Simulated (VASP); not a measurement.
Crystal: NaInTe.

```xyz
3
Lattice="4.7535 0.0000 0.0000 -2.3767 4.1166 0.0000 0.0000 0.0000 4.9623" Properties=species:S:1:pos:R:3 pbc="T T T"
Na    0.0000    0.0000    2.4812
In    2.3767    1.3722    2.4812
Te    0.0000    2.7444    0.0000
```

The cell was built by a generator and needn't be a form met in nature.

| Quantity | Value |
| --- | --- |
| Program | VASP 6.6.1 |
| Task | relaxation of cell and atoms |
| Functional | r2SCAN |
| Potentials or basis | VASP PAW PBE potentials, release 64 (Na_pv, In_d, Te) |
| Cutoff | 600 eV |
| k mesh | 7 × 7 × 6 |
| Occupations | methfessel-paxton, width 0.1 eV |
| Spin | no spin polarisation |

At the start: pressure -0.6 GPa; volume 32.37 Å³/atom.

Task: How do energy, volume and symmetry change on relaxing?

Result: Over 8 steps the energy falls by 232.7 meV/atom and the volume is 30.32 Å³/atom (-6.3 %); space group P-6m2 (No. 187, to 0.05 Å).

Step by step:
```csv
step,energy change (eV),largest force (eV/Å),pressure (GPa),volume (Å³)
1,0.0000,0.0000,-0.59,97.10
2,-0.5128,0.0000,-0.69,94.90
3,-0.6792,0.0000,-0.46,92.75
4,-0.6976,0.0000,-0.14,91.58
5,-0.6977,0.0000,-0.19,91.74
6,-0.6982,0.0000,-0.05,91.19
7,-0.6982,0.0000,-0.03,91.11
8,-0.6982,0.0000,0.01,90.96
```

Final structure:
```
Na In Te
1.0
     5.07765    0.00000    0.00000
    -2.53882    4.39737    0.00000
     0.00000    0.00000    4.07364
Na In Te
1 1 1
Direct
  0.00000 0.00000 0.50000
  0.66667 0.33333 0.50000
  0.33333 0.66667 0.00000
```

Caveat: the PAW data sets were made with another functional, which shifts forces and pressure a little.

Timing: the r2SCAN cell relaxation behind this (3 atoms in its input) took 16 min of wall time on one MPI rank of Intel Xeon Platinum 8559C (Emerald Rapids). Command: `mpirun -np 1 vasp_std > vasp.out`. The host was shared with other jobs.
